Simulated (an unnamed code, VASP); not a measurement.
## Cross-check of CoCl2 (1T-CoCl2 monolayer) between VASP and the unnamed code

Wanted: the spread between two codes on one cell, functional and k mesh. Of the first pair: The structure shown is the start of the unnamed-code relaxation below; VASP solves that cell, so the two are compared at the walk's first step.

Main program and level: unnamed code; plane waves, with VASP 6.6.1 beside it; PBE with D3(BJ).

### Step 1. Starting point

The cell holds 3 atoms: 2 Cl and 1 Co. Its edges and angles: a = 3.540 Å, b = 3.540 Å, c = 34.619 Å, α = 90.0°, β = 90.0°, γ = 120.0°. Vacuum lies along c.

### Step 2. The unnamed code: relaxation, PBE with D3(BJ)

The unnamed code runs on its default PAW (the set named soft_2) files.

The two programs are compared at the cell with which this relaxation starts, whose forces are those of its first step.

The input, input.yaml:

```yaml
crystal:
  lattice:
    - [3.54, 0.0, 0.0]
    - [-1.77, 3.0657299294, 0.0]
    - [0.0, 0.0, 34.6187567168]
  atoms:
    - { symbol: Cl, position: [0.6666666667, 0.3333333333, 0.4737316286] }
    - { symbol: Co, position: [0.0, 0.0, 0.5], spin: 3.0 }
    - { symbol: Cl, position: [0.3333333333, 0.6666666667, 0.5262683714] }
  periodic: [true, true, false]
magnetization:
  spin_polarized: true
kpoints:
  mp_grid: { grid: [12, 12, 1] }
hamiltonian:
  xc: pbe
  dispersion: d3bj
scf:
  occupations: { method: fermi_dirac, width: 0.05 }
  convergence: { dr2_threshold: 1.0e-09 }
relax:
  f_tol: 0.004
  max_steps: 90
  cell: {}
output:
  write_potential: true
  write_density: true
  volumetric_format: npy
```

On the command line:

```
> dft run input.yaml --threads 2 --pin off --max-ram 3072MiB --backend cpu --events-out ev --progress --plain --runs-dir out
```

Numbers of over 12 decimals in the logs are rounded to 6 here.

What it wrote:

```text
Warning: relax.cell: scf.convergence.dr2_threshold = 1e-9 eV is looser than the 2.14772003584e-10 eV advised for a relaxation that steers and ends on the stress (1e-10 eV for each atom of the cell: 3, times the square of relax.cell.stress_2d_tol = 0.05 N/m over 11.8 Å (the atoms' height at the walk's start and 5 Å past either face), 4.231e-2 GPa, over a crystal's default 0.05). What an SCF threshold leaves in a stress goes as its square root, and in the free energy as the threshold itself, and one threshold admits the most on a small cell: [figures from the program's tests cut] Set scf.convergence.dr2_threshold to 2.14772003584e-10 eV or tighter. [rest of the remark cut]
Engine: dft, aarch64-unknown-linux-gnu
Pseudopotentials: kind: paw
Pseudopotential: Cl, paw, valence charge 7, recommended cutoff 420 eV (normal), Cl.paw
Pseudopotential: Co, paw, valence charge 17, recommended cutoff 420 eV (normal), Co.paw
Functional definition: PBE
  parameter kappa = 0.804
  parameter beta = 0.066725
  exchange = pbe_x(kappa = kappa, mu = beta*pi^2/3)
  correlation = pbe_c(beta = beta)
Crystal: 3 atoms, lattice volume = 375.706 Å³
Basis set: ecut = 420 eV, 7273 PW (Γ), exchange–correlation on 48×48×480 points (8 copies of the dense FFT grid, shifted against one another)
Bands: 21, of which v1, the nominal top of the filled ones, is band 16 counted from 1 (15 counted from 0)
Symmetry: 12 space group operations
Space group: P-3m1 (ITA 164), of the structure as read, at distance tolerance 7.2e-5 Å
Magnetic group: BNS 164.85 (UNI 1315), of the structure as read, at distance tolerance 7.2e-5 Å
k-points: 19 of 144
Non-local potential: Cl, projectors of the file, l = 0: 2, l = 1: 2, l = 2: 2
Non-local potential: Co, projectors of the file, l = 0: 3, l = 1: 2, l = 2: 3, l = 3: 1
PAW form: soft (Blöchl's): semilocal exchange-correlation on the pseudo side does not see the compensation charge
PAW one-centre angular grid: Cl, 110 points (default); XC on 64 Gauss nodes
PAW one-centre angular grid: Co, 590 points (default); XC on 64 Gauss nodes
Initial density: superposition of atomic densities (neutral atoms: chi_scale 0, normalization atom)
Starting moments: Σ|m| = 3 μB on 1 of 3 sites
Initial wavefunctions: pseudopotential atomic-orbital guess
Functional: x = pbe(κ = 0.804, μ = 0.219515), c = pbe(β = 0.066725)
iter 1 solved again at ethr=1.99e-3 eV; its pass at ethr=3.10e-3 eV (dr2=6.17e-1 eV) is discarded
SCF iter   1: F=—  HF=-7284.609408 eV  |F-HF|=—  |Δ(HF+E_count)|=         —  Δρ=1.06e-2 (↑8.12e-3 ↓1.06e-2)  dr2=6.09e-1  dr2_m=1.26e-1  M=3.000 μB ∫|m|=3.007 μB  β_m=0.30  ethr=1.99e-3  ⟨swp⟩=1.1  Hψ=8139  notcnv=0
Mixer restart at iter 1: flushing history
preconditioner: auto → LDOS  [metal: Δε(μ)=0.008 eV  Ē_g=11.299 eV  σ=0.050 eV  W_gap=0.04  n_scr=18 (ndim 8)  ℏωp=9.2 eV  f_vac=0.836  D(μ)=5.22/eV (n_scr^D=16)]
spin=Collinear: LDOS preconditioning applied to the charge; magnetization (m = ρ↑ − ρ↓) channel mixes plain (no charge-response kernel on spin).
SCF iter   2: F=—  HF=-7285.147375 eV  |F-HF|=—  |Δ(HF+E_count)|=   5.38e-1  Δρ=7.78e-3 (↑7.20e-3 ↓7.78e-3)  dr2=3.29e-1  dr2_m=8.16e-2  M=3.000 μB ∫|m|=3.007 μB  β_m=0.46  ethr=1.97e-3  ⟨swp⟩=4.8  Hψ=1899  notcnv=0  defer=10
SCF iter   3: F=—  HF=-7285.663101 eV  |F-HF|=—  |Δ(HF+E_count)|=   5.16e-1  Δρ=8.67e-3 (↑8.67e-3 ↓4.27e-3)  dr2=1.82e-1  dr2_m=9.39e-2  M=2.876 μB ∫|m|=2.887 μB  β_m=0.73  ethr=1.06e-3  ⟨swp⟩=4.6  Hψ=2261  notcnv=0  defer=29
SCF iter   4: F=—  HF=-7286.317014 eV  |F-HF|=—  |Δ(HF+E_count)|=         —  Δρ=3.43e-2 (↑3.43e-2 ↓3.24e-2)  dr2=1.28e-1  dr2_m=3.72e0  M=1.212 μB ∫|m|=1.314 μB  β_m=1.00  ethr=5.87e-4  ⟨swp⟩=2.6  Hψ=1213  notcnv=0  defer=31  κ⁻¹=1.2e-2(r=2)
SCF iter   5: F=—  HF=-7288.247400 eV  |F-HF|=—  |Δ(HF+E_count)|=    1.93e0  Δρ=6.26e-2 (↑6.26e-2 ↓2.15e-2)  dr2=1.72e1  dr2_m=1.62e0  M=1.006 μB ∫|m|=1.122 μB  β_m=0.73  ethr=1.61e-4  ⟨swp⟩=8.2  Hψ=3727  notcnv=0  defer=29
SCF iter   6: F=—  HF=-7286.462480 eV  |F-HF|=—  |Δ(HF+E_count)|=    1.78e0  Δρ=1.50e-2 (↑1.50e-2 ↓1.08e-2)  dr2=1.97e0  dr2_m=2.58e-1  M=1.000 μB ∫|m|=1.034 μB  β_m=0.64  ethr=1.61e-4  ⟨swp⟩=6.2  Hψ=3393  notcnv=0  defer=14
SCF iter   7: F=—  HF=-7286.052477 eV  |F-HF|=—  |Δ(HF+E_count)|=   4.10e-1  Δρ=3.14e-3 (↑2.50e-3 ↓3.14e-3)  dr2=5.44e-2  dr2_m=5.25e-3  M=1.001 μB ∫|m|=1.033 μB  β_m=0.61  ethr=1.61e-4  ⟨swp⟩=5.6  Hψ=3149  notcnv=0  defer=3
[...]
SCF iter   4: F=—  HF=-7287.070129 eV  |F-HF|=—  |Δ(HF+E_count)|=   1.31e-6  Δρ=3.50e-6 (↑3.37e-6 ↓3.50e-6)  dr2=9.84e-8  dr2_m=6.10e-10  M=1.005 μB ∫|m|=1.054 μB  β_m=0.64  ethr=4.35e-9  ⟨swp⟩=3.2  Hψ=1418  notcnv=0
[...]
SCF iter   6: F=—  HF=-7287.070130 eV  |F-HF|=—  |Δ(HF+E_count)|=   1.66e-7  Δρ=5.61e-7 (↑5.05e-7 ↓5.61e-7)  dr2=1.37e-9  dr2_m=1.63e-10  M=1.005 μB ∫|m|=1.054 μB  β_m=0.56  ethr=9.07e-11  ⟨swp⟩=3.0  Hψ=1511  notcnv=0
SCF iter   7: F=—  HF=-7287.070130 eV  |F-HF|=—  |Δ(HF+E_count)|=   2.51e-8  Δρ=1.62e-7 (↑1.62e-7 ↓1.48e-7)  dr2=1.04e-10  dr2_m=3.73e-11  M=1.005 μB ∫|m|=1.054 μB  β_m=0.75  ethr=4.40e-12  ⟨swp⟩=2.5  Hψ=1324  notcnv=0
iter 8 met the thresholds in force, and the SCF goes on: an eigenvalue changes by 2.15 meV, over its tolerance of 0.06 meV (output.eigenvalues, Limitations)
SCF iter   8: F=-7287.070130 eV  HF=-7287.070130 eV  |F-HF|=1.21e-10  |Δ(HF+E_count)|=   1.54e-8  Δρ=2.55e-7 (↑2.55e-7 ↓2.26e-7)  dr2=5.11e-10  dr2_m=2.18e-12  M=1.005 μB ∫|m|=1.054 μB  β_m=0.75  ethr=1.00e-12  ⟨swp⟩=12.7  Hψ=6349  notcnv=0
iter 9 met the thresholds in force, and the SCF goes on: an eigenvalue changes by 3.15 meV, over its tolerance of 0.05 meV (output.eigenvalues, Limitations)
SCF iter   9: F=-7287.070130 eV  HF=-7287.070130 eV  |F-HF|=9.99e-10  |Δ(HF+E_count)|=  5.26e-10  Δρ=8.06e-8 (↑7.52e-8 ↓8.06e-8)  dr2=5.88e-11  dr2_m=1.33e-13  M=1.005 μB ∫|m|=1.054 μB  β_m=1.00  ethr=1.00e-12  ⟨swp⟩=6.8  Hψ=4616  notcnv=0
Mixer restart at iter 9: flushing history
iter 10 met the thresholds in force, and the SCF goes on: an eigenvalue changes by 0.14 meV, over its tolerance of 0.06 meV (output.eigenvalues, Limitations)
SCF iter  10: F=-7287.070130 eV  HF=-7287.070130 eV  |F-HF|=3.27e-10  |Δ(HF+E_count)|=   1.04e-9  Δρ=1.97e-7 (↑1.97e-7 ↓1.90e-7)  dr2=3.71e-10  dr2_m=1.27e-13  M=1.005 μB ∫|m|=1.054 μB  β_m=1.00  ethr=1.00e-12  ⟨swp⟩=7.6  Hψ=4861  notcnv=0  κ⁻¹=1.0e0(r=1)
SCF iter  11: F=-7287.070130 eV  HF=-7287.070130 eV  |F-HF|=3.73e-11  |Δ(HF+E_count)|=  1.64e-11  Δρ=1.69e-8 (↑1.45e-8 ↓1.69e-8)  dr2=4.03e-12  dr2_m=2.42e-14  M=1.005 μB ∫|m|=1.054 μB  ethr=1.00e-12  ⟨swp⟩=6.1  Hψ=4324  notcnv=0
SCF 7 converged in 11 iterations: F = -7287.070130 eV  dr2 = 4.03e-12
relax step   7: F+E_penalty+E_count = -7287.07012999 eV  Δ(F+E_penalty+E_count) = +1.110e-3 eV  max|allowed force component| = 1.187e-4 eV/Å  Δτ_max = 0.0000 Å  P = -0.006 N/m  Ω = 344.715 Å³  fix = [c, alpha, beta]  reactions: c -0.000 N/m  stress off target by 5.58e-3 N/m on what of the cell is left free  SCF on the basis re-selected at this cell (its energy is not comparable with the rows above)  (11 SCF iters)
basis re-selected at this cell: Δ(F+E_penalty+E_count) = +1.110e-3 eV, ΔP = +0.002 N/m vs the last step (what re-selecting the basis moved, of the pressure what is left beyond the Pulay correction that the steps carried, after the strain that the cell walked since its last selection, with what the two solves' SCF thresholds leave and, on support functions, any second-order correction that the steps lacked; it is no m [...]
WARN: The output density's exchange-correlation potential varies sharply where the density is thin. Do not read a vacuum level from v_tot or v_xc, or from such a field of the output density. On a cell that repeats whose density bears no net charge and no dipole along the vacuum's axis use v_es (v_loc + v_h of the components); under efield.dipole_correction with no amplitude use v_es + v_field, which holds any externa [...]
SCF converged after 11 iterations
an eigenvalue changed by more than its tolerance at an iteration that met the thresholds in force, so the SCF went on 3 times, its first undamped step at iteration 9: the last check found none over its tolerance
Magnetization: 1.0055 μB (16.0027 up, 14.9973 down)
Absolute magnetization: 1.0528 μB (∫|ρ↑−ρ↓|, with the PAW one-centre terms)
Spin contamination: 0.0382 ħ² per cell (⟨S²⟩ above its minimum at these occupations)
Per-site moments (μB) at R_I (Å): [(0.029290, 0.962464), (0.898448, 0.962464), (0.029290, 0.962464)]
Free energy (F): -7287.070130 eV
Harris-Foulkes:  -7287.070130 eV  (|F-HF|=3.73e-11)
Internal energy: -7287.035925 eV  (E = F + TS)
E sigma→0 (E₀):  -7287.053027 eV
Entropy (-TS):   -0.034205 eV (-11.402 meV/atom)
Fermi energy:    -5.383544 eV
--- Per-component energies (eV) ---
  E_band       = -828.000784
  E_kinetic    = 771.568829
  E_local      = -70092.710065  (includes V_loc(G=0)·N_el)
  E_nonlocal   = 521.040413
  E_hartree    = 34453.025454
  E_xc         = -370.509276
  E_vxc        = -445.677099  (∫ρ·V_xc dr)
  E_paw        = -2837.650457  (= ΣΔE_a)
  E_vpaw       = -488.274286  (= ΣTr[D̂ρ^β])
  E_aug_tail   = 0.000251  (compensation charges beyond the density's cutoff)
  E_ewald      = 30268.739023
  E_disp       = -0.540097  (pairwise vdW)
  E_smearing   = -0.034205  (= −TS)
  E_closure    = -0.000000  (closes the sum)
  Σ components = -7287.070130   (vs F -7287.070130, Δ=0.00e0)
--- Forces (eV/Å), atoms counted from 1 ---
  atom   1  Cl     0.00000000    -0.00000000    -0.00011870
  atom   2  Co     0.00000000    -0.00000000     0.00000000
  atom   3  Cl    -0.00000000     0.00000000     0.00011870
  max |Σ_I F_I| component: 9.25e-18 eV/Å
--- 2D stress c σ (N/m, compression-positive) ---
       -0.005583      -0.000000       0.000000
        0.000000      -0.005583       0.000000
        0.000000       0.000000      -0.000000
  P = ½ c Tr σ = -0.0056 N/m
--- Band table (eV; the first three rows and the last of 38) ---
  k-point 0 ↑: bands = [... 12 lower, -6.8380, -6.8380, -6.2812, -5.0579, -5.0579, -1.1204, -0.4344, 0.1140, ... 1 higher]
  k-point 1 ↑: bands = [... 12 lower, -6.7680, -6.6969, -6.2243, -5.2348, -5.1122, -0.9018, -0.3186, 0.2964, ... 1 higher]
  k-point 2 ↑: bands = [... 12 lower, -6.7373, -6.4547, -6.1242, -5.5461, -5.2270, -0.3736, -0.0117, 0.7001, ... 1 higher]
  k-point 18 ↓: bands = [... 12 lower, -6.0444, -5.7217, -5.7217, -4.1660, -4.1660, 1.0735, 2.6212, 2.6212, ... 1 higher]
  the weakly bound empty levels are not read free of the cell's end (no_gap_told)
--- Relaxed structure (6 steps of the walk, 6 accepted, 1 SCFs on fresh bases) ---
  F+E_penalty+E_count = -7287.07012999 eV   max|allowed force component| = 1.187e-4 eV/Å   (the final SCF, on the basis selected at the relaxed cell)
  cell:  # Å, volume = 344.7153 Å³
    - [3.390855, 0.0, 0]
    - [-1.695428, 2.936567, 0]
    - [0, 0, 34.6187567168]
  atoms:
    - { symbol: Cl, position: [0.666667, 0.333333, 0.463332] }
    - { symbol: Co, position: [0, 0, 0.500000] }
    - { symbol: Cl, position: [0.333333, 0.666667, 0.536668] }
```

Elapsed: 80 s, on 2 threads of Arm Neoverse V1, shared host; peak memory 0.73 GiB.

[end of part 1 of 2]

[Lines on the potential files, build, host, timing and source positions are cut from VASP's logs without a mark.]

[Logs are printed without paths, hosts, clocks, repeated set-up lines and the standing remarks that a program may print on its own settings, such as how far it seeks lower states.]

[Hosts, paths, dates, database ids (printed as entryN), source tags and the programs' standing remarks are cut or masked in the printed files.]

[VASP runs that did not converge can be left out without a line of their own.]
